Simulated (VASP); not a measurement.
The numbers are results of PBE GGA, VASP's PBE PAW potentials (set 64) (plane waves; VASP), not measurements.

A VASP calculation is set up with these files.

KPOINTS:
```
Automatic mesh
0
Gamma
12 12 9
0 0 0
```

INCAR:
```
! general
SYSTEM  = FePt
PREC    = Accurate
ENCUT   = 400
LREAL   = .FALSE.
LASPH   = .TRUE.

! electronic loop
EDIFF   = 1E-6
NELM    = 100
ALGO    = Normal
LMAXMIX = 6

! smearing
ISMEAR  = 1
SIGMA   = 0.1

! functional
GGA     = PE

! spin
ISPIN   = 2
MAGMOM  = 3.0 0.0

! ions
ISIF    = 2

! output
LWAVE   = .FALSE.
LCHARG  = .FALSE.
LORBIT  = 10
```

File POSCAR:
```
FePt
1.0
  2.6556720000   0.0000000000   0.0000000000
  0.0000000000   2.7381800000   0.0000000000
  0.0000000000   0.0000000000   3.6336920000
Fe Pt
1 1
Direct
  0.0000000000   0.0000000000   0.0000000000
  0.5148810000   0.5000000000   0.5000000000
```

POTCAR, in this order: Fe Pt (PBE.64 set). Program: vasp_std.

What VASP printed:

### OSZICAR
```
       N       E                     dE             d eps       ncg     rms          rms(c)
DAV:   1     0.777558143825E+02    0.77756E+02   -0.74439E+03 15372   0.109E+03
DAV:   2    -0.135233527303E+02   -0.91279E+02   -0.81596E+02 15022   0.231E+02
DAV:   3    -0.160579042580E+02   -0.25346E+01   -0.24727E+01 18460   0.470E+01
DAV:   4    -0.160841374478E+02   -0.26233E-01   -0.26226E-01 16939   0.413E+00
DAV:   5    -0.160848845285E+02   -0.74708E-03   -0.74707E-03 19716   0.787E-01    0.177E+01
DAV:   6    -0.166946192967E+02   -0.60973E+00   -0.11514E+01 15883   0.780E+01    0.205E+01
DAV:   7    -0.148836734487E+02    0.18109E+01   -0.76485E+00 18834   0.768E+01    0.924E+00
DAV:   8    -0.148002179928E+02    0.83455E-01   -0.45623E-01 18089   0.111E+01    0.443E+00
DAV:   9    -0.147269427179E+02    0.73275E-01   -0.13935E-01 21457   0.800E+00    0.192E+00
DAV:  10    -0.147173087302E+02    0.96340E-02   -0.32414E-02 22700   0.344E+00    0.663E-01
DAV:  11    -0.147170424635E+02    0.26627E-03   -0.29369E-03 21036   0.969E-01    0.259E-01
DAV:  12    -0.147169666889E+02    0.75775E-04   -0.23097E-04 21564   0.247E-01    0.817E-02
DAV:  13    -0.147169776456E+02   -0.10957E-04   -0.47677E-05 19001   0.881E-02    0.351E-02
DAV:  14    -0.147169748647E+02    0.27809E-05   -0.82767E-06 17686   0.672E-02    0.100E-02
DAV:  15    -0.147169748362E+02    0.28504E-07   -0.14199E-06 10473   0.276E-02
   1 F= -.14716975E+02 E0= -.14716966E+02  d E =-.255420E-04  mag=     3.2312
```

File OUTCAR:
```
------------------------ aborting loop because EDIFF is reached ----------------------------------------
  FORCE on cell =-STRESS in cart. coord.  units (eV):
  Direction    XX          YY          ZZ          XY          YZ          ZX
  --------------------------------------------------------------------------------------
  Total        2.9511498      1.2474694      2.6260386      0.0000000      0.0000000      0.0000000
  in kB      178.9440643     75.6407712    159.2308275      0.0000000      0.0000000      0.0000000
  external PRESSURE =     137.9385543 kB  Pullay stress =       0.0000000 kB
  volume of cell :       26.42
      direct lattice vectors                 reciprocal lattice vectors
     2.655672000  0.000000000  0.000000000     0.376552526  0.000000000  0.000000000
     0.000000000  2.738180000  0.000000000     0.000000000  0.365206086  0.000000000
     0.000000000  0.000000000  3.633692000     0.000000000  0.000000000  0.275202191
 POSITION                                       TOTAL-FORCE (eV/Angst)
 -----------------------------------------------------------------------------------
      0.00000      0.00000      0.00000         0.208180      0.000000      0.000000
      1.36736      1.36909      1.81685        -0.208180      0.000000      0.000000
 -----------------------------------------------------------------------------------
    total drift:                                0.000010      0.000000      0.000000
  FREE ENERGIE OF THE ION-ELECTRON SYSTEM (eV)
  ---------------------------------------------------
  free  energy   TOTEN  =       -14.7169748362 eV

  energy  without entropy=      -14.7169492941  energy(sigma->0) =      -14.71696632

 total charge

# of ion       s       p       d       tot
------------------------------------------
    1        0.428   0.491   6.165   7.084
    2        0.738   0.718   8.085   9.540
--------------------------------------------------
tot          1.166   1.209  14.250  16.625

 magnetization (x)

# of ion       s       p       d       tot
------------------------------------------
    1        0.005  -0.007   2.859   2.857
    2       -0.026  -0.069   0.436   0.341
--------------------------------------------------
tot         -0.021  -0.076   3.295   3.198
```
(Selected blocks of OUTCAR.)

The compound is FePt in the L1_0 structure. The cell was not relaxed at this level, atoms are displaced from their ideal sites.
